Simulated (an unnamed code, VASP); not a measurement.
# PdPt (Pd-Pt stack, (100) layers) in two plane-wave programs, part 2 of 2

One calculation is typed for both programs; each brings its own data sets. How far apart do they land? The cell is taken from a series of runs on this material, whose earlier steps may have relaxed, scaled, displaced or heated it; both programs get it as it stands.

VASP 6.6.1 and the unnamed code.

So far: Starting point; the unnamed code: zone-centre phonons, PBEsol.

### 3. VASP: zone-centre phonons, PBEsol

Level of this step: PBEsol; plane waves and PAW (Pd, Pt) (VASP).

The same cell, functional, mesh and smearing now go to VASP, with its own data sets.

Lines of VASP's logs that name or quote its potential files are left out.

File INCAR:

```
SYSTEM = PdPt
PREC = Accurate
ENCUT = 500
EDIFF = 1E-08
NELM = 120
ISMEAR = 1
SIGMA = 0.2
LREAL = .FALSE.
ALGO = Normal
GGA = PS
NBANDS = 16
LASPH = .TRUE.
LORBIT = 11
LWAVE = .FALSE.
LCHARG = .FALSE.
ISIF = 2
IBRION = 8
GGA_COMPAT = .FALSE.
NELMDL = -8
KPAR = 2
```

File POSCAR:

```
PdPt
1.0
    2.6028873913      0.0000000000      0.0000000000
    0.0000000000      2.6028873913      0.0000000000
    0.0000000000      0.0000000000     27.7199997952
Pd Pt
1 1
Direct
    0.0000000000      0.0000000000      0.1970990859
    0.5000000000      0.5000000000      0.2704333851
```

File KPOINTS:

```
Automatic mesh
0
Gamma
6 6 1
0 0 0
```

PAW data sets: Pd and Pt (PBE family, release 64).

Launch:

```bash
$ mpirun -np 2 vasp_std
```

Numbers of over 12 decimals in the logs are rounded to 6 here.

Log:

```text
[banner, memory and clock lines left out]
running    2 mpi-ranks, on    1 nodes
 distrk:  each k-point on    1 cores,    2 groups
 distr:  one band on    1 cores,    1 groups

 POSCAR found type information on POSCAR PdPt
 POSCAR found :  2 types and       2 ions
|                                                                             |
|               ----> ADVICE to this user running VASP <----                  |
|                                                                             |
|     You enforced a specific xc type in the INCAR file but a different       |
|     [... a line on the potential file left out ...]
|     I HOPE YOU KNOW WHAT YOU ARE DOING!                                     |
|                                                                             |

 LDA part: xc-table for (Slater+PW92), standard interpolation
 POSCAR, INCAR and KPOINTS ok, starting setup
 FFT: planning ... GRIDC
 FFT: planning ... GRID_SOFT
 FFT: planning ... GRID
 WAVECAR not read
 entering main loop
       N       E                     dE             d eps       ncg     rms          rms(c)
DAV:   1     0.125555169115E+03    0.12556E+03   -0.70108E+03   328   0.898E+02
DAV:   2    -0.738899330460E+01   -0.13294E+03   -0.12315E+03   464   0.183E+02
DAV:   3    -0.118618703648E+02   -0.44729E+01   -0.44286E+01   376   0.423E+01
DAV:   4    -0.119191143682E+02   -0.57244E-01   -0.57231E-01   496   0.476E+00
DAV:   5    -0.119194002122E+02   -0.28584E-03   -0.28583E-03   416   0.281E-01
DAV:   6    -0.119194137772E+02   -0.13565E-04   -0.13565E-04   480   0.412E-02
DAV:   7    -0.119194143545E+02   -0.57730E-06   -0.57744E-06   440   0.448E-03
DAV:   8    -0.119194144088E+02   -0.54292E-07   -0.54188E-07   392   0.905E-04    0.132E+01
DAV:   9    -0.126584262626E+02   -0.73901E+00   -0.15012E+01   376   0.288E+01    0.128E+01
DAV:  10    -0.118989703600E+02    0.75946E+00   -0.11443E+01   416   0.338E+01    0.821E+00
DAV:  11    -0.111581104757E+02    0.74086E+00   -0.13776E+00   408   0.135E+01    0.196E+00
DAV:  12    -0.111364660445E+02    0.21644E-01   -0.74343E-01   416   0.736E+00    0.204E+00
DAV:  13    -0.110995993080E+02    0.36867E-01   -0.19189E-01   384   0.394E+00    0.254E-01
DAV:  14    -0.110987712709E+02    0.82804E-03   -0.38133E-03   400   0.450E-01    0.133E-01
[...]
DAV:  25    -0.110985134606E+02   -0.54130E-05   -0.20127E-07   384   0.177E-03    0.729E-04
DAV:  26    -0.110985156242E+02   -0.21636E-05   -0.76878E-08   384   0.122E-03    0.380E-04
DAV:  27    -0.110985167603E+02   -0.11361E-05   -0.29776E-08   328   0.633E-04    0.176E-04
DAV:  28    -0.110985171993E+02   -0.43904E-06   -0.76209E-09   328   0.296E-04    0.810E-05
DAV:  29    -0.110985173528E+02   -0.15348E-06   -0.25468E-09   304   0.111E-04    0.810E-05
DAV:  30    -0.110985174150E+02   -0.62134E-07   -0.71171E-10   328   0.144E-04    0.291E-05
DAV:  31    -0.110985174323E+02   -0.17347E-07   -0.15585E-10   312   0.623E-05    0.145E-05
DAV:  32    -0.110985174415E+02   -0.92441E-08   -0.63585E-11   304   0.324E-05
   1 F= -.11098517E+02 E0= -.11090538E+02  d E =-.239382E-01
 Linear response reoptimize wavefunctions to high precision
DAV:   1    -0.110985174423E+02   -0.75556E-09    0.83002E-12   328   0.196E-05
DAV:   2    -0.110985174423E+02   -0.40018E-10    0.16911E-11   240   0.543E-06
 Linear response DOF=           4
 Linear response progress:
  Degree of freedom:   1/  4
       N       E                     dE             d eps       ncg     rms          rms(c)
RMM:   1    -0.242463317677E+00   -0.24246E+00   -0.23667E-01   865   0.344E+00
RMM:   2    -0.241011164141E+00    0.14522E-02   -0.35678E-03   777   0.440E-01    0.104E-01
RMM:   3    -0.240709473683E+00    0.30169E-03   -0.15667E-04   768   0.929E-02    0.568E-02
RMM:   4    -0.240536345996E+00    0.17313E-03   -0.26228E-04   809   0.933E-02    0.159E-02
RMM:   5    -0.240504064581E+00    0.32281E-04   -0.76660E-06   873   0.210E-02    0.269E-02
RMM:   6    -0.240481976673E+00    0.22088E-04   -0.63723E-06   884   0.150E-02    0.102E-02
RMM:   7    -0.240431361291E+00    0.50615E-04   -0.55901E-07   864   0.570E-03    0.617E-04
RMM:   8    -0.240428446136E+00    0.29152E-05   -0.13185E-08   884   0.930E-04    0.344E-04
RMM:   9    -0.240425311967E+00    0.31342E-05    0.32454E-09   901   0.279E-04    0.115E-04
RMM:  10    -0.240423723260E+00    0.15887E-05   -0.11203E-08   913   0.122E-04    0.398E-05
RMM:  11    -0.240423462229E+00    0.26103E-06    0.28086E-08   921   0.445E-05    0.257E-05
RMM:  12    -0.240423567657E+00   -0.10543E-06   -0.22023E-09   906   0.384E-05    0.398E-06
RMM:  13    -0.240423547472E+00    0.20185E-07   -0.19747E-08   914   0.162E-05    0.144E-06
RMM:  14    -0.240423552594E+00   -0.51225E-08   -0.18617E-08   813   0.111E-05    0.685E-07
 first order change of Fermi-energy  -0.32804E-03
 force on displaced ion       1 direction 1 :  -2.261   0.000  -0.000
 Linear response progress:
  Degree of freedom:   2/  4
       N       E                     dE             d eps       ncg     rms          rms(c)
RMM:   1    -0.305153416191E+00   -0.30515E+00   -0.23406E-01   561   0.356E+00
RMM:   2    -0.305178287609E+00   -0.24871E-04   -0.43107E-03   507   0.481E-01    0.286E-01
RMM:   3    -0.306666942664E+00   -0.14887E-02   -0.18747E-03   543   0.276E-01    0.506E-01
RMM:   4    -0.305570742388E+00    0.10962E-02   -0.20368E-03   562   0.282E-01    0.227E-01
RMM:   5    -0.305630264712E+00   -0.59522E-04   -0.29657E-04   542   0.107E-01    0.335E-02
RMM:   6    -0.305591851809E+00    0.38413E-04   -0.10278E-05   551   0.218E-02    0.960E-03
RMM:   7    -0.305541149423E+00    0.50702E-04   -0.27430E-06   544   0.107E-02    0.670E-03
RMM:   8    -0.305514926502E+00    0.26223E-04   -0.58077E-07   556   0.512E-03    0.150E-03
RMM:   9    -0.305514370396E+00    0.55611E-06   -0.45340E-08   555   0.142E-03    0.646E-04
RMM:  10    -0.305518675135E+00   -0.43047E-05   -0.31277E-08   569   0.864E-04    0.330E-04
RMM:  11    -0.305525464502E+00   -0.67894E-05   -0.70776E-08   580   0.103E-03    0.337E-04
RMM:  12    -0.305530811082E+00   -0.53466E-05   -0.41716E-08   590   0.460E-04    0.166E-04
RMM:  13    -0.305531468815E+00   -0.65773E-06   -0.19134E-08   587   0.293E-04    0.905E-05
RMM:  14    -0.305531504456E+00   -0.35641E-07   -0.14190E-08   599   0.172E-04    0.342E-05
RMM:  15    -0.305531496489E+00    0.79671E-08   -0.40855E-08   595   0.104E-04    0.202E-05
 first order change of Fermi-energy   0.26664E-01
 force on displaced ion       1 direction 3 :   0.000   0.000  -6.234
 Linear response progress:
  Degree of freedom:   3/  4
       N       E                     dE             d eps       ncg     rms          rms(c)
RMM:   1    -0.230531003106E+00   -0.23053E+00   -0.23097E-01   878   0.335E+00
RMM:   2    -0.228934913195E+00    0.15961E-02   -0.36049E-03   777   0.431E-01    0.126E-01
RMM:   3    -0.228242527485E+00    0.69239E-03   -0.32629E-04   779   0.120E-01    0.683E-02
RMM:   4    -0.227857555001E+00    0.38497E-03   -0.51190E-04   798   0.126E-01    0.181E-02
RMM:   5    -0.227836468523E+00    0.21086E-04   -0.16758E-05   875   0.295E-02    0.278E-02
RMM:   6    -0.227816070075E+00    0.20398E-04   -0.78576E-06   883   0.174E-02    0.129E-02
RMM:   7    -0.227761707942E+00    0.54362E-04   -0.90317E-07   873   0.643E-03    0.887E-04
RMM:   8    -0.227754662803E+00    0.70451E-05   -0.31317E-09   885   0.104E-03    0.386E-04
RMM:   9    -0.227750072986E+00    0.45898E-05   -0.13437E-08   898   0.399E-04    0.129E-04
RMM:  10    -0.227748549332E+00    0.15237E-05   -0.25401E-09   917   0.154E-04    0.474E-05
RMM:  11    -0.227748315254E+00    0.23408E-06    0.10039E-08   931   0.583E-05    0.242E-05
RMM:  12    -0.227748439228E+00   -0.12397E-06   -0.10483E-08   931   0.357E-05    0.599E-06
RMM:  13    -0.227748442875E+00   -0.36467E-08   -0.18241E-08   942   0.178E-05    0.176E-06
 first order change of Fermi-energy  -0.78450E-03
 force on displaced ion       2 direction 1 :  -2.240   0.000   0.002
 Linear response progress:
  Degree of freedom:   4/  4
       N       E                     dE             d eps       ncg     rms          rms(c)
RMM:   1    -0.325856739883E+00   -0.32586E+00   -0.23655E-01   555   0.349E+00
RMM:   2    -0.324863436940E+00    0.99330E-03   -0.48219E-03   503   0.484E-01    0.257E-01
RMM:   3    -0.324941463538E+00   -0.78027E-04   -0.66739E-04   533   0.163E-01    0.241E-01
RMM:   4    -0.325242373374E+00   -0.30091E-03   -0.10340E-03   566   0.199E-01    0.301E-01
RMM:   5    -0.325252954270E+00   -0.10581E-04   -0.71418E-04   560   0.165E-01    0.781E-02
RMM:   6    -0.325110802069E+00    0.14215E-03   -0.55068E-05   545   0.522E-02    0.151E-02
RMM:   7    -0.325042982590E+00    0.67819E-04   -0.56362E-06   533   0.139E-02    0.143E-02
RMM:   8    -0.324994056926E+00    0.48926E-04   -0.15234E-06   555   0.868E-03    0.145E-03
RMM:   9    -0.324983090225E+00    0.10967E-04   -0.98334E-08   564   0.207E-03    0.461E-04
RMM:  10    -0.324983510007E+00   -0.41978E-06   -0.12738E-08   552   0.617E-04    0.252E-04
RMM:  11    -0.324983388328E+00    0.12168E-06   -0.28653E-08   566   0.695E-04    0.127E-04
RMM:  12    -0.324985033670E+00   -0.16453E-05   -0.97078E-09   580   0.261E-04    0.800E-05
RMM:  13    -0.324987305446E+00   -0.22718E-05   -0.19523E-08   593   0.298E-04    0.442E-05
RMM:  14    -0.324987132527E+00    0.17292E-06   -0.17908E-08   584   0.128E-04    0.213E-05
RMM:  15    -0.324987301372E+00   -0.16885E-06   -0.65836E-08   597   0.815E-05    0.141E-05
RMM:  16    -0.324987410346E+00   -0.10897E-06   -0.60547E-08   595   0.529E-05    0.782E-06
RMM:  17    -0.324987398488E+00    0.11858E-07   -0.46404E-08   595   0.404E-05    0.429E-06
RMM:  18    -0.324987437039E+00   -0.38551E-07   -0.19841E-08   543   0.204E-05    0.255E-06
RMM:  19    -0.324987431691E+00    0.53475E-08   -0.65421E-09   507   0.140E-05    0.174E-06
 first order change of Fermi-energy  -0.23123E-01
 force on displaced ion       2 direction 3 :  -0.000  -0.000  -6.230
 Linear response finished
```

From OUTCAR (step 3):

```text
ion  position               nearest neighbor table
   1  0.000  0.000  0.197-   2 2.74   2 2.74   2 2.74   2 2.74
   2  0.500  0.500  0.270-   1 2.74   1 2.74   1 2.74   1 2.74

  LATTYP: Found a simple tetragonal cell.
 ALAT       =     2.6028873913
 C/A-ratio  =    10.6497115042

 Subroutine GETGRP returns: Found  8 space group operations
 (whereof  8 operations were pure point group operations)

The static configuration has the point symmetry C_4v.

 Found     10 irreducible k-points:

   k-points           NKPTS =     10   k-points in BZ     NKDIM =     10   number of bands    NBANDS=     16

   dimension x,y,z NGX =    20 NGY =   20 NGZ =  210
   dimension x,y,z NGXF=    40 NGYF=   40 NGZF=  420

   ENCUT  =  500.0 eV  36.75 Ry    6.06 a.u.   4.75  4.75 50.54*2*pi/ulx,y,z

   NELECT =      20.0000    total number of electrons

 k-points in reciprocal lattice and weights: Automatic mesh
   0.00000000  0.00000000  0.00000000       0.028
   0.16666667  0.00000000  0.00000000       0.111
   0.33333333  0.00000000  0.00000000       0.111
   0.50000000  0.00000000  0.00000000       0.056
   0.16666667  0.16666667  0.00000000       0.111
   0.33333333  0.16666667  0.00000000       0.222
   0.50000000  0.16666667  0.00000000       0.111
   0.33333333  0.33333333  0.00000000       0.111
   0.50000000  0.33333333  0.00000000       0.111
   0.50000000  0.50000000  0.00000000       0.028

 average (electrostatic) potential at core
       1 -83.0777       2 -76.5026

  Total        0.2161067      0.2161067     -0.2397546      0.0000000      0.0000000      0.0000000
  in kB        1.8436343      1.8436343     -2.0453776      0.0000000      0.0000000      0.0000000
  external PRESSURE =       0.5472970 kB  Pullay stress =       0.0000000 kB

  energy-cutoff  :      500.00
  volume of cell :      187.80
      direct lattice vectors                 reciprocal lattice vectors
     2.602887391  0.000000000  0.000000000     0.384188730  0.000000000  0.000000000
     0.000000000  2.602887391  0.000000000     0.000000000  0.384188730  0.000000000
     0.000000000  0.000000000 27.719999795     0.000000000  0.000000000  0.036075036

 POSITION                                       TOTAL-FORCE (eV/Angst)
 -----------------------------------------------------------------------------------
      0.00000      0.00000      5.46359         0.000000      0.000000      0.109511
      1.30144      1.30144      7.49641         0.000000      0.000000     -0.109511
 -----------------------------------------------------------------------------------
    total drift:                                0.000000      0.000000      0.000094

 Eigenvectors and eigenvalues of the dynamical matrix
 ----------------------------------------------------

   1 f  =    4.703529 THz    29.553147 2PiTHz  156.892854 cm-1    19.452226 meV
             X         Y         Z           dx          dy          dz
      0.000000  0.000000  5.463587     0.000000   -0.000000    0.804477
      1.301444  1.301444  7.496413    -0.000000    0.000000   -0.593984

   2 f  =    2.828425 THz    17.771521 2PiTHz   94.346117 cm-1    11.697422 meV
             X         Y         Z           dx          dy          dz
      0.000000  0.000000  5.463587    -0.495162   -0.635603   -0.000000
      1.301444  1.301444  7.496413     0.364008    0.467249    0.000000

   3 f  =    2.828425 THz    17.771521 2PiTHz   94.346117 cm-1    11.697422 meV
             X         Y         Z           dx          dy          dz
      0.000000  0.000000  5.463587    -0.635603    0.495162    0.000000
      1.301444  1.301444  7.496413     0.467249   -0.364008   -0.000000

   4 f/i=    0.000745 THz     0.004683 2PiTHz    0.024861 cm-1     0.003082 meV
             X         Y         Z           dx          dy          dz
      0.000000  0.000000  5.463587     0.000000   -0.000000   -0.593984
      1.301444  1.301444  7.496413    -0.000000   -0.000000   -0.804477

   5 f/i=    0.006352 THz     0.039912 2PiTHz    0.211885 cm-1     0.026270 meV
             X         Y         Z           dx          dy          dz
      0.000000  0.000000  5.463587     0.287201   -0.518014    0.000000
      1.301444  1.301444  7.496413     0.390682   -0.704659    0.000000

   6 f/i=    0.006352 THz     0.039912 2PiTHz    0.211885 cm-1     0.026270 meV
             X         Y         Z           dx          dy          dz
      0.000000  0.000000  5.463587     0.518014    0.287201   -0.000000
      1.301444  1.301444  7.496413     0.704659    0.390682   -0.000000

 ELASTIC MODULI CONTR FROM IONIC RELAXATION (kBar)
 Direction    XX          YY          ZZ          XY          YZ          ZX
 --------------------------------------------------------------------------------
 XX        -126.4411   -126.4411   -167.8474      0.0000      0.0000     -0.0000
 YY        -126.4411   -126.4411   -167.8474      0.0000      0.0000     -0.0000
 ZZ        -167.8474   -167.8474   -222.8134      0.0000      0.0000     -0.0000
 XY           0.0000      0.0000      0.0000      0.0000      0.0000      0.0000
 YZ           0.0000      0.0000      0.0000      0.0000    -70.3192      0.0000
 ZX          -0.0000     -0.0000     -0.0000      0.0000      0.0000    -26.1003
 --------------------------------------------------------------------------------
```

Energies printed during the response cycles are not total energies of the cell.

### 4. Differences

Known differences besides the potentials themselves: the unnamed code cuts the interaction across the vacuum, VASP repeats the sheet without a dipole correction; VASP's run holds the zone centre alone; the data sets hold 36 valence electrons in the unnamed code (on its default PAW (the set named soft_2) files) and 20 in VASP; the cutoff is 420 eV in the unnamed code and 500 eV in VASP; the unnamed code makes its cores anew for this functional, VASP keeps those of its PBE data sets. Total energies have different zeros and are not compared.

Compared:

| quantity | unnamed code | VASP | difference |
| --- | --- | --- | --- |
| optical mode 1 to 2 (cm⁻¹) | 94.3 | 94.3 | +0.00 % |
| optical mode 3 (cm⁻¹) | 157.2 | 156.9 | +0.23 % |

Modes are paired by rising frequency, not by their patterns, so a pair may set unlike modes beside each other; they are those without the splitting of longitudinal modes. Where the cell holds vacuum, a pressure given here is an average over it and none of the material.

### 5. Outcome

```yaml
r_m_s_difference_of_the_optical_zone_centre_modes_each_program_s_sorted_by_frequency_zone_centre_phonons_pbesol: 0.21 cm⁻¹
```

The r.m.s. difference of the optical zone-centre modes, each program's sorted by frequency is 0.21 cm⁻¹ (zone-centre phonons, PBEsol). The data sets hold unlike numbers of valence electrons (36 in the unnamed code and 20 in VASP), so part of the differences may come from the potentials. How closely two codes agree says nothing of how well the functional describes the real material.

[Lines on the potential files, build, host, timing and source positions are cut from VASP's logs without a mark.]

[Logs are printed without paths, hosts, clocks, repeated set-up lines and the standing remarks that a program may print on its own settings, such as how far it seeks lower states.]

[Hosts, paths, dates, database ids (printed as entryN), source tags and the programs' standing remarks are cut or masked in the printed files.]

[VASP runs that did not converge can be left out without a line of their own.]
